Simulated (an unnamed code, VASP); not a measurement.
# Cross-check of GeH (H-GeGe-H chair 5 layers, AA) between VASP and the unnamed code

Aim: how closely do two programs agree when they are given the same cell, functional and k mesh? Of the first pair: The structure shown is the start of the unnamed-code relaxation below; VASP solves that cell, so the two are compared at the walk's first step.

Calculated with the unnamed code; plane waves, with VASP 6.6.1 beside it; PBE with D3(BJ).

## 1. The structure

The cell holds 20 atoms: 10 H and 10 Ge. Its edges and angles: a = 3.960 Å, b = 3.960 Å, c = 87.600 Å, α = 90.0°, β = 90.0°, γ = 120.0°. Vacuum lies along c.

## 2. The unnamed code: relaxation, PBE with D3(BJ)

The unnamed code runs on its default PAW (the set named soft_2) files.

The two programs are compared at the cell with which this relaxation starts, whose forces are those of its first step.

The input, input.yaml:

```yaml
crystal:
  lattice:
    - [3.96, 0.0, 0.0]
    - [-1.98, 3.429460599, 0.0]
    - [0.0, 0.0, 87.6000000041]
  atoms:
    - { symbol: H, position: [0.6666666667, 0.3333333333, 0.3384703196] }
    - { symbol: Ge, position: [0.6666666667, 0.3333333333, 0.3557077626] }
    - { symbol: Ge, position: [0.3333333333, 0.6666666667, 0.3648401827] }
    - { symbol: H, position: [0.3333333333, 0.6666666667, 0.3820776256] }
    - { symbol: H, position: [0.6666666667, 0.3333333333, 0.4083333333] }
    - { symbol: Ge, position: [0.6666666667, 0.3333333333, 0.4255707763] }
    - { symbol: Ge, position: [0.3333333333, 0.6666666667, 0.4347031964] }
    - { symbol: H, position: [0.3333333333, 0.6666666667, 0.4519406393] }
    - { symbol: H, position: [0.6666666667, 0.3333333333, 0.478196347] }
    - { symbol: Ge, position: [0.6666666667, 0.3333333333, 0.4954337899] }
    - { symbol: Ge, position: [0.3333333333, 0.6666666667, 0.5045662101] }
    - { symbol: H, position: [0.3333333333, 0.6666666667, 0.521803653] }
    - { symbol: H, position: [0.6666666667, 0.3333333333, 0.5480593607] }
    - { symbol: Ge, position: [0.6666666667, 0.3333333333, 0.5652968036] }
    - { symbol: Ge, position: [0.3333333333, 0.6666666667, 0.5744292237] }
    - { symbol: H, position: [0.3333333333, 0.6666666667, 0.5916666667] }
    - { symbol: H, position: [0.6666666667, 0.3333333333, 0.6179223744] }
    - { symbol: Ge, position: [0.6666666667, 0.3333333333, 0.6351598173] }
    - { symbol: Ge, position: [0.3333333333, 0.6666666667, 0.6442922374] }
    - { symbol: H, position: [0.3333333333, 0.6666666667, 0.6615296804] }
  periodic: [true, true, false]
kpoints:
  mp_grid: { grid: [12, 12, 1] }
hamiltonian:
  xc: pbe
  dispersion: d3bj
scf:
  occupations: { method: fermi_dirac, width: 0.05 }
  convergence: { dr2_threshold: 1.0e-09 }
relax:
  f_tol: 0.004
  max_steps: 90
  cell: {}
output:
  write_potential: true
  write_density: true
  volumetric_format: npy
```

Launch:

```console
$ dft run input.yaml --threads 4 --pin off --max-ram 16384MiB --backend cpu --events-out ev --progress --plain --runs-dir out
```

Numbers of over 12 decimals in the logs are rounded to 6 here.

What it wrote:

```text
Warning: relax.cell: scf.convergence.dr2_threshold = 1e-9 eV is looser than the 1.3634287501e-10 eV advised for a relaxation that steers and ends on the stress (1e-10 eV for each atom of the cell: 20, times the square of relax.cell.stress_2d_tol = 0.05 N/m over 38.3 Å (the atoms' height at the walk's start and 5 Å past either face), 1.305e-2 GPa, over a crystal's default 0.05). What an SCF threshold leaves in a stress goes as its square root, and in the free energy as the threshold itself, and one threshold admits the most on a small cell: [figures from the program's tests cut] Set scf.convergence.dr2_threshold to 1.3634287501e-10 eV or tighter. [rest of the remark cut]
Engine: dft, aarch64-unknown-linux-gnu
Pseudopotentials: kind: paw
Pseudopotential: H, paw, valence charge 1, recommended cutoff 420 eV (normal), H.paw
Pseudopotential: Ge, paw, valence charge 14, recommended cutoff 420 eV (normal), Ge.paw
Functional definition: PBE
  parameter kappa = 0.804
  parameter beta = 0.066725
  exchange = pbe_x(kappa = kappa, mu = beta*pi^2/3)
  correlation = pbe_c(beta = beta)
Crystal: 20 atoms, lattice volume = 1189.666 Å³
Basis set: ecut = 420 eV, 23501 PW (Γ), exchange–correlation on 54×54×1200 points (8 copies of the dense FFT grid, shifted against one another)
Bands: 95, of which v1, the nominal top of the filled ones, is band 75 counted from 1 (74 counted from 0)
Symmetry: 12 space group operations
Space group: P-3m1 (ITA 164), of the structure as read, at distance tolerance 1.1e-4 Å
k-points: 19 of 144
Non-local potential: H, projectors of the file, l = 0: 2, l = 1: 1
Non-local potential: Ge, projectors of the file, l = 0: 2, l = 1: 2, l = 2: 3, l = 3: 1
PAW form: soft (Blöchl's): semilocal exchange-correlation on the pseudo side does not see the compensation charge
PAW one-centre angular grid: H, 110 points (default); XC on 64 Gauss nodes
PAW one-centre angular grid: Ge, 590 points (default); XC on 64 Gauss nodes
Initial density: superposition of atomic densities (neutral atoms: chi_scale 0, normalization atom), corrected by the library's trained network
Initial wavefunctions: pseudopotential atomic-orbital guess
Functional: x = pbe(κ = 0.804, μ = 0.219515), c = pbe(β = 0.066725)
SCF iter   1: F=—  HF=-43108.362359 eV  |F-HF|=—  |Δ(HF+E_count)|=         —  Δρ=7.80e-4  dr2=1.12e-2  ethr=1.77e-3  ⟨swp⟩=9.3  Hψ=8399  notcnv=0  defer=39
preconditioner: auto → Resta (q_TF=auto, 1.932 Å⁻¹)  ε∞=1.7  [insulator: Δε(μ)=1.335 eV  Ē_g=9.433 eV  σ=0.050 eV  W_gap=1.00  n_scr=154 (ndim 8)  ℏωp=7.6 eV  f_vac=0.694  D(μ)=0.00/eV (n_scr^D=0)  ε∞_Penn≈1.7  vacuum switching on, ρ_ref=6.5e-3 e/Å³]
SCF iter   2: F=—  HF=-43108.355650 eV  |F-HF|=—  |Δ(HF+E_count)|=   6.71e-3  Δρ=4.82e-4  dr2=3.49e-3  ethr=7.50e-6  ⟨swp⟩=3.0  Hψ=4027  notcnv=0  defer=214
SCF iter   3: F=—  HF=-43108.356323 eV  |F-HF|=—  |Δ(HF+E_count)|=   6.73e-4  Δρ=1.81e-4  dr2=7.89e-4  ethr=2.33e-6  ⟨swp⟩=2.5  Hψ=3021  notcnv=0  defer=214
SCF iter   4: F=—  HF=-43108.357440 eV  |F-HF|=—  |Δ(HF+E_count)|=   1.12e-3  Δρ=1.14e-4  dr2=2.18e-4  ethr=5.26e-7  ⟨swp⟩=3.7  Hψ=3327  notcnv=0  defer=214
SCF iter   5: F=—  HF=-43108.357663 eV  |F-HF|=—  |Δ(HF+E_count)|=   2.23e-4  Δρ=5.61e-5  dr2=3.07e-5  ethr=1.45e-7  ⟨swp⟩=3.2  Hψ=3156  notcnv=0  defer=214
SCF iter   6: F=—  HF=-43108.357380 eV  |F-HF|=—  |Δ(HF+E_count)|=   2.83e-4  Δρ=1.08e-5  dr2=1.29e-6  ethr=2.05e-8  ⟨swp⟩=2.1  Hψ=3043  notcnv=0  defer=214
SCF iter   7: F=—  HF=-43108.357426 eV  |F-HF|=—  |Δ(HF+E_count)|=   4.60e-5  Δρ=3.95e-6  dr2=2.30e-7  ethr=8.62e-10  ⟨swp⟩=3.0  Hψ=3424  notcnv=0  defer=232
SCF iter   8: F=—  HF=-43108.357426 eV  |F-HF|=—  |Δ(HF+E_count)|=   1.18e-7  Δρ=1.36e-6  dr2=4.85e-8  ethr=1.53e-10  ⟨swp⟩=2.5  Hψ=3050  notcnv=0  defer=232
SCF iter   9: F=—  HF=-43108.357426 eV  |F-HF|=—  |Δ(HF+E_count)|=   2.60e-9  Δρ=4.70e-7  dr2=4.50e-9  ethr=3.23e-11  ⟨swp⟩=3.6  Hψ=3137  notcnv=0  defer=232
SCF iter  10: F=-43108.357426 eV  HF=-43108.357426 eV  |F-HF|=2.22e-8  |Δ(HF+E_count)|=   5.41e-9  Δρ=1.28e-7  dr2=1.74e-10  ethr=1.00e-12  ⟨swp⟩=9.2  Hψ=10318  notcnv=0
SCF 1 converged in 10 iterations: F = -43108.357426 eV  dr2 = 1.74e-10
  greatest PAW one-centre occupation: 0.998 electrons in one spin orbital (limit 2), on the Ge atom at site 17 (counted from 0), in its partial waves of l = 2
[...]
SCF converged after 7 iterations
an eigenvalue changed by more than its tolerance at an iteration that met the thresholds in force, so the SCF went on 2 times, its first undamped step at iteration 6: the last check found none over its tolerance
Free energy (F): -43108.864669 eV
Harris-Foulkes:  -43108.864669 eV  (|F-HF|=5.97e-10)
Internal energy: -43108.864662 eV  (E = F + TS)
E sigma→0 (E₀):  -43108.864666 eV
Entropy (-TS):   -0.000007 eV (-0.000 meV/atom)
Fermi energy:    -4.427108 eV
--- Per-component energies (eV) ---
  E_band       = -3368.716405
  E_kinetic    = 1244.027718
  E_local      = -2035245.629203  (includes V_loc(G=0)·N_el)
  E_nonlocal   = 4208.489021
  E_hartree    = 1015165.386932
  E_xc         = -840.891206
  E_vxc        = -755.830967  (∫ρ·V_xc dr)
  E_paw        = -20211.943253  (= ΣΔE_a)
  E_vpaw       = -3150.542904  (= ΣTr[D̂ρ^β])
  E_aug_tail   = -0.009693  (compensation charges beyond the density's cutoff)
  E_ewald      = 992574.191436
  E_disp       = -2.486415  (pairwise vdW)
  E_smearing   = -0.000007  (= −TS)
  E_closure    = -0.000000  (closes the sum)
  Σ components = -43108.864669   (vs F -43108.864669, Δ=0.00e0)
--- Forces (eV/Å), atoms counted from 1 ---
  atom   1  H      0.00000000     0.00000000    -0.00005997
  atom   2  Ge    -0.00000000    -0.00000000    -0.00058517
  atom   3  Ge     0.00000000     0.00000000     0.00052794
  atom   4  H     -0.00000000    -0.00000000     0.00014040
  atom   5  H      0.00000000     0.00000000    -0.00020292
  atom   6  Ge    -0.00000000    -0.00000000    -0.00050347
  atom   7  Ge    -0.00000000     0.00000000     0.00052203
  atom   8  H     -0.00000000    -0.00000000     0.00009583
  atom   9  H      0.00000000     0.00000000    -0.00012179
  atom  10  Ge    -0.00000000    -0.00000000    -0.00042409
  atom  11  Ge     0.00000000     0.00000000     0.00042409
  atom  12  H      0.00000000    -0.00000000     0.00012179
  atom  13  H      0.00000000     0.00000000    -0.00009583
  atom  14  Ge    -0.00000000    -0.00000000    -0.00052203
  atom  15  Ge     0.00000000     0.00000000     0.00050347
  atom  16  H      0.00000000    -0.00000000     0.00020292
  atom  17  H      0.00000000     0.00000000    -0.00014040
  atom  18  Ge    -0.00000000    -0.00000000    -0.00052794
  atom  19  Ge     0.00000000     0.00000000     0.00058517
  atom  20  H     -0.00000000    -0.00000000     0.00005997
  max |Σ_I F_I| component: 7.40e-17 eV/Å
--- 2D stress c σ (N/m, compression-positive) ---
        0.023757      -0.000000      -0.000000
        0.000000       0.023757      -0.000000
       -0.000000      -0.000000       0.000000
  P = ½ c Tr σ = 0.0238 N/m
--- Band table (eV; the first three rows and the last of 19) ---
  k-point 0: bands = [... 71 lower, -4.9103, -4.9103, -4.8975, -4.8975, -4.0431, -3.8847, -3.7096, -3.6485, ... 16 higher]
  k-point 1: bands = [... 71 lower, -5.1281, -5.0944, -5.0664, -5.0528, -3.1366, -3.0640, -2.9902, -2.9796, ... 16 higher]
  k-point 2: bands = [... 71 lower, -5.4903, -5.4548, -5.4252, -5.4103, -2.5995, -2.5601, -2.4991, -2.4183, ... 16 higher]
  k-point 18: bands = [... 71 lower, -7.7475, -7.7475, -7.5279, -7.5279, -1.4543, -1.3270, -1.3270, -1.1605, ... 16 higher]
  the weakly bound empty levels are not read free of the cell's end (no_gap_told)
--- Relaxed structure (18 steps of the walk, 18 accepted, 2 SCFs on fresh bases) ---
  F+E_penalty+E_count = -43108.86466905 eV   max|allowed force component| = 5.852e-4 eV/Å   (the final SCF, on the basis selected at the relaxed cell)
  cell:  # Å, volume = 1243.5161 Å³
    - [4.048632, 0, 0]
    - [-2.024316, 3.506218, 0]
    - [0, 0, 87.6000000041]
  atoms:
    - { symbol: H, position: [0.666667, 0.333333, 0.368014] }
    - { symbol: Ge, position: [0.666667, 0.333333, 0.385715] }
    - { symbol: Ge, position: [0.333333, 0.666667, 0.394101] }
    - { symbol: H, position: [0.333333, 0.666667, 0.411759] }
    - { symbol: H, position: [0.666667, 0.333333, 0.423253] }
    - { symbol: Ge, position: [0.666667, 0.333333, 0.440914] }
    - { symbol: Ge, position: [0.333333, 0.666667, 0.449236] }
    - { symbol: H, position: [0.333333, 0.666667, 0.466896] }
    - { symbol: H, position: [0.666667, 0.333333, 0.478180] }
    - { symbol: Ge, position: [0.666667, 0.333333, 0.495840] }
    - { symbol: Ge, position: [0.333333, 0.666667, 0.504160] }
    - { symbol: H, position: [0.333333, 0.666667, 0.521820] }
    - { symbol: H, position: [0.666667, 0.333333, 0.533104] }
    - { symbol: Ge, position: [0.666667, 0.333333, 0.550764] }
    - { symbol: Ge, position: [0.333333, 0.666667, 0.559086] }
    - { symbol: H, position: [0.333333, 0.666667, 0.576747] }
    - { symbol: H, position: [0.666667, 0.333333, 0.588241] }
    - { symbol: Ge, position: [0.666667, 0.333333, 0.605899] }
    - { symbol: Ge, position: [0.333333, 0.666667, 0.614285] }
    - { symbol: H, position: [0.333333, 0.666667, 0.631986] }
```

Elapsed: 14 min, on 4 threads of Arm Neoverse V1, shared host; peak memory 3.7 GiB.

Reading the cycles: dr2 is the Hartree energy of the density residual (eV), the measure of convergence; HF is the Harris–Foulkes estimate of the energy, which meets the free energy F at convergence.

(Part 1 of 2 ends here.)

[Lines on the potential files, build, host, timing and source positions are cut from VASP's logs without a mark.]

[Logs are printed without paths, hosts, clocks, repeated set-up lines and the standing remarks that a program may print on its own settings, such as how far it seeks lower states.]

[Hosts, paths, dates, database ids (printed as entryN), source tags and the programs' standing remarks are cut or masked in the printed files.]

[VASP runs that did not converge can be left out without a line of their own.]
